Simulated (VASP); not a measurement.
# HfCdO3 (Pm-3m) in VASP: notebook

The runs below take HfCdO3 through single point, with PBEsol.

Everything below comes from runs of VASP 6.6.1. Logs are shortened: lines on timing, memory, paths and dates and some standing lists are left out, and cuts for length are marked.

### Step 1. The cell of the first run

Symmetry: Pm-3m, No. 221, cubic system. Conventional cell: a = 4.047 Å, b = 4.047 Å, c = 4.047 Å, α = 90.00°, β = 90.00°, γ = 90.00°. Within 3.8 Å of Hf (site symmetry m-3m) lie 12 O at 2.86 Å and 8 Cd at 3.51 Å. Cd (site symmetry m-3m) has 6 O at 2.02 Å within 2.7 Å. O (site symmetry 4/mmm) has 2 Cd at 2.02 Å within 2.7 Å.

### Step 2. Single point, PBEsol

INCAR

```
  ALGO = Normal
  EDIFF = 1E-6
  ENCUT = 600
  GGA = PS
  GGA_COMPAT = F
  ISIF = 2
  ISMEAR = -1
  LASPH = T
  LCHARG = T
  LELF = T
  LREAL = F
  LVHAR = T
  LWAVE = F
  NBANDS = 28
  NELM = 120
  PREC = Accurate
  SIGMA = 0.01
```

KPOINTS

```
k-points
0
Gamma
  4 4 4
```

POSCAR

```
HfCdO3
1.0
    4.0473801373      0.0000000000      0.0000000000
    0.0000000000      4.0473801373      0.0000000000
    0.0000000000      0.0000000000      4.0473801373
Hf Cd O
1 1 3
Direct
    0.0000000000      0.0000000000      0.0000000000
    0.5000000000      0.5000000000      0.5000000000
    0.5000000000      0.5000000000      0.0000000000
    0.0000000000      0.5000000000      0.5000000000
    0.5000000000      0.0000000000      0.5000000000
```

Potentials or basis: VASP PAW PBE potentials, release 64 (Hf_pv, Cd, O).

Started as:

```sh
$ cat potpaw_PBE.64/Hf_pv/POTCAR potpaw_PBE.64/Cd/POTCAR potpaw_PBE.64/O/POTCAR > POTCAR
$ mpirun -np 1 vasp_std > vasp.out
```

OUTCAR:

```text
EDIFF = 1E-6
   ENCUT = 600
   GGA = PS
   ISIF = 2
   ISMEAR = -1
   LASPH = T
   LREAL = F
   NELM = 120
   PREC = Accurate

 ion  position               nearest neighbor table
   1  0.000  0.000  0.000-   3 2.86   4 2.86   5 2.86   4 2.86   5 2.86   3 2.86   4 2.86   4 2.86
                             3 2.86   5 2.86   5 2.86   3 2.86   2 3.51   2 3.51   2 3.51   2 3.51
   2  0.500  0.500  0.500-   3 2.02   4 2.02   5 2.02   3 2.02   5 2.02   4 2.02   1 3.51   1 3.51
                             1 3.51   1 3.51   1 3.51   1 3.51   1 3.51   1 3.51
   3  0.500  0.500  0.000-   2 2.02   2 2.02   1 2.86   1 2.86   1 2.86   1 2.86
   4  0.000  0.500  0.500-   2 2.02   2 2.02   1 2.86   1 2.86   1 2.86   1 2.86
   5  0.500  0.000  0.500-   2 2.02   2 2.02   1 2.86   1 2.86   1 2.86   1 2.86

  LATTYP: Found a simple cubic cell.
 ALAT       =     4.0473801373

  Lattice vectors:

 A1 = (   4.0473801373,   0.0000000000,   0.0000000000)
 A2 = (   0.0000000000,   4.0473801373,   0.0000000000)
 A3 = (   0.0000000000,   0.0000000000,   4.0473801373)

Analysis of symmetry for initial positions (statically):
=====================================================================
 Subroutine PRICEL returns:
 Original cell was already a primitive cell.

 Routine SETGRP: Setting up the symmetry group for a
 simple cubic supercell.

 Subroutine GETGRP returns: Found 48 space group operations
 (whereof 48 operations were pure point group operations)
 out of a pool of 48 trial point group operations.

The static configuration has the point symmetry O_h .

Analysis of symmetry for dynamics (positions and initial velocities):
=====================================================================
 Subroutine PRICEL returns:
 Original cell was already a primitive cell.

 Routine SETGRP: Setting up the symmetry group for a
 simple cubic supercell.

 Subroutine GETGRP returns: Found 48 space group operations
 (whereof 48 operations were pure point group operations)
 out of a pool of 48 trial point group operations.

The dynamic configuration has the point symmetry O_h .

 Subroutine INISYM returns: Found 48 space group operations
 (whereof 48 operations are pure point group operations),
 and found     1 'primitive' translations

----------------------------------------------------------------------------------------

                                     Primitive cell

  volume of cell :      66.3013

  direct lattice vectors                    reciprocal lattice vectors
     4.047380137  0.000000000  0.000000000     0.247073407  0.000000000  0.000000000
     0.000000000  4.047380137  0.000000000     0.000000000  0.247073407  0.000000000
     0.000000000  0.000000000  4.047380137     0.000000000  0.000000000  0.247073407

  length of vectors
     4.047380137  4.047380137  4.047380137     0.247073407  0.247073407  0.247073407

  position of ions in fractional coordinates (direct lattice)
     0.000000000  0.000000000  0.000000000
     0.500000000  0.500000000  0.500000000
     0.500000000  0.500000000  0.000000000
     0.000000000  0.500000000  0.500000000
     0.500000000  0.000000000  0.500000000

  ion indices of the primitive-cell ions
   primitive index   ion index
                 1           1
                 2           2
                 3           3
                 4           4
                 5           5

----------------------------------------------------------------------------------------

 KPOINTS: k-points

Automatic generation of k-mesh.
 Grid dimensions read from file:
 generate k-points for:    4    4    4

 Generating k-lattice:

  Cartesian coordinates                     Fractional coordinates (reciprocal lattice)
     0.061768352  0.000000000  0.000000000     0.250000000  0.000000000  0.000000000
     0.000000000  0.061768352  0.000000000     0.000000000  0.250000000  0.000000000
     0.000000000  0.000000000  0.061768352     0.000000000  0.000000000  0.250000000

  Length of vectors
     0.061768352  0.061768352  0.061768352

  Shift w.r.t. Gamma in fractional coordinates (k-lattice)
     0.000000000  0.000000000  0.000000000

 Subroutine IBZKPT returns following result:
 ===========================================

 Found     10 irreducible k-points:

 Following reciprocal coordinates:
            Coordinates               Weight
  0.000000  0.000000  0.000000      1.000000
  0.250000  0.000000  0.000000      6.000000
  0.500000  0.000000  0.000000      3.000000
  0.250000  0.250000  0.000000     12.000000
  0.500000  0.250000  0.000000     12.000000
  0.500000  0.500000  0.000000      3.000000
  0.250000  0.250000  0.250000      8.000000
  0.500000  0.250000  0.250000     12.000000
  0.500000  0.500000  0.250000      6.000000
  0.500000  0.500000  0.500000      1.000000
   k-points           NKPTS =     10   k-points in BZ     NKDIM =     10   number of bands    NBANDS=     28
   number of dos      NEDOS =    301   number of ions     NIONS =      5
   total plane-waves  NPLWV =  32768
   dimension x,y,z NGX =    32 NGY =   32 NGZ =   32
   dimension x,y,z NGXF=    64 NGYF=   64 NGZF=   64
   ions per type =               1   1   3
   NGX,Y,Z   is equivalent  to a cutoff of  13.14, 13.14, 13.14 a.u.
   NGXF,Y,Z  is equivalent  to a cutoff of  26.29, 26.29, 26.29 a.u.
 SYSTEM =  unknown system
   PREC   = accura    normal or accurate (medium, high low for compatibility)
   ISTART =      0    job   : 0-new  1-cont  2-samecut
   ICHARG =      2    charge: 1-file 2-atom 10-const
   ISPIN  =      1    spin polarized calculation?
   LNONCOLLINEAR =      F non collinear calculations
   LSORBIT =      F    spin-orbit coupling
   LASPH  =      T    aspherical Exc in radial PAW
   ENCUT  =  600.0 eV  44.10 Ry    6.64 a.u.   8.08  8.08  8.08*2*pi/ulx,y,z
   NELM   =    120;   NELMIN=  2; NELMDL= -5     # of ELM steps
   EDIFF  = 0.1E-05   stopping-criterion for ELM
   LREAL  =      F    real-space projection
   EDIFFG = 0.1E-04   stopping-criterion for IOM
   NSW    =      0    number of steps for IOM
   IBRION =     -1    ionic relax: 0-MD 1-quasi-New 2-CG
   NFREE  =      0    steps in history (QN), initial steepest desc. (CG)
   ISIF   =      2    stress and relaxation
   ISYM   =      2    0-nonsym 1-usesym 2-fastsym
   POTIM  = 0.5000    time-step for ionic-motion
   TEBEG  =    0.0;   TEEND  =   0.0 temperature during run
   PSTRESS=    0.0 pullay stress
   NELECT =      40.0000    total number of electrons
   NUPDOWN=      -1.0000    fix difference up-down
   EMIN   =  10.00;   EMAX   =-10.00  energy-range for DOS
   EFERMI =   0.00;   METHOD = LEGACY
   ISMEAR =    -1;   SIGMA  =   0.01  broadening in eV -4-tet -1-fermi 0-gaus
   EFERMI_NEDOS =   21; number of points for ismear=-14 and -15
   IALGO  =     38    algorithm
   IMIX   =      4    mixing-type and parameters
     AMIX     =   0.40;   BMIX     =  1.00
     AMIX_MAG =   1.60;   BMIX_MAG =  1.00
  volume/ion in A,a.u.               =      13.26        89.48
  Fermi-wavevector in a.u.,A,eV,Ry     =   1.383314  2.614085 26.035539  1.913558
  Thomas-Fermi vector in A             =   2.507924
   LORBIT       =      0    0 simple, 1 ext, 2 COOP (PROOUT), +10 PAW based schemes
   GGA     = PS    functional components
   LHFCALC =     F    Hartree Fock is set to
   AEXX    =    0.0000 exact exchange contribution
   IVDW    =     0    specifies the selected vdW correction
   LEPSILON=     F    determine dielectric tensor
   LRPA    =     F    only Hartree local field effects (RPA)
 non-spin polarized calculation
  energy-cutoff  :      600.00
  volume of cell :       66.30
 maximum number of plane-waves:      2272
   NGX = 17   NGY = 17   NGZ = 17

 number of electron      40.0000010 magnetization

 Free energy of the ion-electron system (eV)
  ---------------------------------------------------
  ext. energy  EPLUGINS =         0.00000000
  ---------------------------------------------------
  free energy    TOTEN  =       -29.92372545 eV

  energy without entropy =      -29.92172754  energy(sigma->0) =      -29.92272649

 E-fermi :   4.3336     XC(G=0): -11.4811

 val. band max:        4.3108824345   @ k =   0.5000   0.2500   0.2500
 cond. band min:       4.3673908198   @ k =   0.2500   0.2500   0.0000
 fundamental gap:      0.0565083852
 Fermi energy:         4.3336079553

 k-point     1 :       0.0000    0.0000    0.0000
  band No.  band energies     occupation
      1     -29.8294      2.00000
      2     -29.8294      2.00000
      3     -29.8294      2.00000
      4     -15.1750      2.00000
      5     -14.0060      2.00000
      6     -14.0060      2.00000
[... 20 lines left out ...]
     27      10.5915      0.00000
     28      13.1082      0.00000

 k-point     2 :       0.2500    0.0000    0.0000
  band No.  band energies     occupation
      1     -29.8428      2.00000
      2     -29.8284      2.00000
      3     -29.8284      2.00000
      4     -14.9581      2.00000
      5     -13.9887      2.00000
      6     -13.9876      2.00000
[... 20 lines left out ...]
     27      11.1613      0.00000
     28      12.5386      0.00000

 k-point     3 :       0.5000    0.0000    0.0000
  band No.  band energies     occupation
      1     -29.8560      2.00000
      2     -29.8273      2.00000
      3     -29.8273      2.00000
      4     -14.6995      2.00000
      5     -13.9992      2.00000
      6     -13.9691      2.00000
[... 20 lines left out ...]
     27       8.4080      0.00000
     28      13.1715      0.00000

 k-point     4 :       0.2500    0.2500    0.0000
  band No.  band energies     occupation
      1     -29.8417      2.00000
      2     -29.8408      2.00000
      3     -29.8272      2.00000
      4     -14.7569      2.00000
      5     -13.9764      2.00000
      6     -13.9562      2.00000
[... 20 lines left out ...]
     27      11.1732      0.00000
     28      12.1369      0.00000

 k-point     5 :       0.5000    0.2500    0.0000
  band No.  band energies     occupation
      1     -29.8541      2.00000
      2     -29.8397      2.00000
      3     -29.8261      2.00000
      4     -14.5287      2.00000
      5     -13.9498      2.00000
      6     -13.9496      2.00000
[... 20 lines left out ...]
     27       9.4409      0.00000
     28      12.0177      0.00000

 k-point     6 :       0.5000    0.5000    0.0000
  band No.  band energies     occupation
      1     -29.8522      2.00000
      2     -29.8522      2.00000
      3     -29.8250      2.00000
      4     -14.3692      2.00000
      5     -13.8996      2.00000
      6     -13.8996      2.00000
[... 20 lines left out ...]
     27      10.3043      0.00000
     28      10.3043      0.00000

 k-point     7 :       0.2500    0.2500    0.2500
  band No.  band energies     occupation
      1     -29.8405      2.00000
      2     -29.8394      2.00000
      3     -29.8394      2.00000
      4     -14.5571      2.00000
      5     -13.9498      2.00000
      6     -13.9498      2.00000
[... 20 lines left out ...]
     27      10.5710      0.00000
     28      12.4417      0.00000

 k-point     8 :       0.5000    0.2500    0.2500
  band No.  band energies     occupation
      1     -29.8523      2.00000
      2     -29.8386      2.00000
      3     -29.8380      2.00000
      4     -14.3347      2.00000
      5     -13.9434      2.00000
      6     -13.9274      2.00000
[... 20 lines left out ...]
     27      10.3701      0.00000
     28      11.4060      0.00000

 k-point     9 :       0.5000    0.5000    0.2500
  band No.  band energies     occupation
      1     -29.8505      2.00000
      2     -29.8505      2.00000
      3     -29.8369      2.00000
      4     -14.1517      2.00000
      5     -13.9052      2.00000
      6     -13.9052      2.00000
[... 20 lines left out ...]
     27      11.2728      0.00000
     28      11.2728      0.00000

 k-point    10 :       0.5000    0.5000    0.5000
  band No.  band energies     occupation
      1     -29.8488      2.00000
      2     -29.8488      2.00000
      3     -29.8488      2.00000
      4     -13.9108      2.00000
      5     -13.9108      2.00000
      6     -13.9108      2.00000
[... 20 lines left out ...]
     27      12.3147      0.00000
     28      12.3147      0.00000

------------------------ aborting loop because EDIFF is reached ----------------------------------------

  FORCE on cell =-STRESS in cart. coord.  units (eV):
  Direction    XX          YY          ZZ          XY          YZ          ZX
  --------------------------------------------------------------------------------------
  -------------------------------------------------------------------------------------
  Total        0.7184812      0.7184812      0.7184812      0.0000000      0.0000000      0.0000000
  in kB       17.3621692     17.3621692     17.3621692      0.0000000      0.0000000      0.0000000
  external PRESSURE =      17.3621692 kB  Pullay stress =       0.0000000 kB

 VOLUME and BASIS-vectors are now :
 -----------------------------------------------------------------------------
  energy-cutoff  :      600.00
  volume of cell :       66.30
      direct lattice vectors                 reciprocal lattice vectors
     4.047380137  0.000000000  0.000000000     0.247073407  0.000000000  0.000000000
     0.000000000  4.047380137  0.000000000     0.000000000  0.247073407  0.000000000
     0.000000000  0.000000000  4.047380137     0.000000000  0.000000000  0.247073407

 POSITION                                       TOTAL-FORCE (eV/Angst)
 -----------------------------------------------------------------------------------
      0.00000      0.00000      0.00000         0.000000      0.000000      0.000000
      2.02369      2.02369      2.02369         0.000000      0.000000      0.000000
      2.02369      2.02369      0.00000         0.000000      0.000000      0.000000
      0.00000      2.02369      2.02369         0.000000      0.000000      0.000000
      2.02369      0.00000      2.02369         0.000000      0.000000      0.000000
 -----------------------------------------------------------------------------------
    total drift:                                0.000000     -0.000000     -0.000000

  FREE ENERGIE OF THE ION-ELECTRON SYSTEM (eV)
  ---------------------------------------------------
  free  energy   TOTEN  =       -29.9237254493 eV

  energy  without entropy=      -29.9217275388  energy(sigma->0) =      -29.92272649
```

It took 46 s on 1 thread of Intel Xeon 8259CL, shared host; peak memory 0.19 GiB.

What came out:

| Property | Result |
| --- | --- |
| Free energy | -29.9237 eV |
| Pressure | 1.7 GPa |
| Band gap on the k mesh | zero (bands 20 and 21 overlap by 1.60 eV) |

Caveat: the k points lie up to 0.39 Å⁻¹ apart, too coarse for converged energies and pressures of a metal; the PAW data sets were made with another functional, which shifts forces and pressure a little; spin-orbit coupling is left out, which moves the levels of the heavy elements.

(Part 1 of 2 ends here.)

The gap in the log of VASP goes by the Fermi energy; the results here count the filled bands.